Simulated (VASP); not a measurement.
Computed with PBE GGA, VASP's PBE PAW potentials (set 64) (plane waves; VASP).

A VASP calculation is set up with these files.

File KPOINTS:
```
Automatic mesh
0
Gamma
9 9 9
0 0 0
```

### INCAR
```
# general
SYSTEM  = VN
PREC    = Accurate
ENCUT   = 400
LREAL   = F
LASPH   = T

# electronic loop
EDIFF   = 1E-6
NELM    = 100
ALGO    = Normal
LMAXMIX = 4

# smearing
ISMEAR  = -1
SIGMA   = 0.1

# functional
GGA     = PE

# ions
ISIF    = 2

# output
LWAVE   = F
LCHARG  = F
```

**POSCAR**
```
VN
1
    0.0000000000     2.0624650000     2.0624650000
    2.0624650000     0.0000000000     2.0624650000
    2.0624650000     2.0624650000     0.0000000000
V N
1 1
Direct
 -0.0011170000   0.0029940000  -0.0051580000
  0.5011170000   0.4970060000   0.5051580000
```

POTCAR, in this order: V_sv N (PBE.64 set). Program: vasp_std.

At this cut-off the stress carries a Pulay error, which pulls relaxed volumes low.

Task: Estimate the energy per atom (σ→0), pressure, band gap (on the k-mesh).

Result: 
```
Quantity                                                    Result
------------------------  ----------------------------------------
energy per atom (σ→0)                               -9.645 eV/atom
band gap (on the k-mesh)  none (metal, semimetal or under 0.01 eV)
pressure                                                 -6.00 GPa
```

File OSZICAR:
```
...
DAV:   8    -0.193467365182E+02    0.12645E+00   -0.84858E-01 10295   0.137E+01    0.139E+00
DAV:   9    -0.193214048612E+02    0.25332E-01   -0.68264E-02 10970   0.383E+00    0.343E-01
DAV:  10    -0.193205369201E+02    0.86794E-03   -0.55244E-03  9950   0.934E-01    0.305E-01
DAV:  11    -0.193202905494E+02    0.24637E-03   -0.16786E-03  9675   0.554E-01    0.133E-01
DAV:  12    -0.193202784429E+02    0.12106E-04   -0.36592E-04  9610   0.262E-01    0.604E-02
DAV:  13    -0.193202657313E+02    0.12712E-04   -0.45323E-05  9555   0.957E-02    0.533E-03
DAV:  14    -0.193202656968E+02    0.34474E-07   -0.71864E-07  6125   0.104E-02
   1 F= -.19320266E+02 E0= -.19290614E+02  d E =-.593029E-01
```

The structure comes from a computed database's VN entry; how it stands against other phases isn't given here. The cell was not relaxed at this level, atoms are displaced from their ideal sites. The run is not spin-polarised, so no magnetic state was tried. VASP warned that the highest band is occupied, so more bands are needed.
